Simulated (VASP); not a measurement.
A run of VASP 6.6.1 is set up as follows.

File INCAR:

```
SYSTEM = Hf3Br2
PREC = Accurate
ENCUT = 520
EDIFF = 1E-6
ISMEAR = 0
SIGMA = 0.1
LREAL = .False.
LASPH = .True.
NELM = 80
ALGO = Normal
ISIF = 2
LWAVE = .False.
LCHARG = .True.
GGA = PE
LELF = .True.
LVHAR = .True.
NBANDS = 30
```

Contents of KPOINTS:

```
regular mesh
0
Gamma
  8 8 8
  0 0 0
```

Contents of POSCAR:

```
Hf3Br2
1.0
    3.7888485943     -3.7952865812      0.0000000000
    3.7888485943      3.7952865812      0.0000000000
    0.0000000000      0.0000000000      5.2133960988
Hf Br
3 2
Direct
    0.0000000000      0.5000000000      0.0000000000
    0.5000000000      0.0000000000      0.0000000000
    0.0000000000      0.0000000000      0.0000000000
    0.0000000000      0.0000000000      0.5000000000
    0.5000000000      0.5000000000      0.5000000000
```

Potentials or basis: VASP PAW PBE potentials, release 64 (Hf_pv, Br).

Launch:

```console
$ cat potpaw_PBE.64/Hf_pv/POTCAR potpaw_PBE.64/Br/POTCAR > POTCAR
$ mpirun -np 1 vasp_std > vasp.out
```

(1) What does it give for the pressure?

(2) Predict the band gap on the k mesh.

Results:

(1) -0.2 GPa.

(2) zero (bands 22 and 23 overlap by 1.31 eV).

Caveat: spin-orbit coupling is left out, which moves the levels of the heavy elements.

Cost: the PBE single point behind this (5 atoms in its input) needed 5.9 min of wall time on one MPI rank of Intel Xeon Platinum 8259CL (Skylake/Cascade Lake). The host was shared, so the time is rough.
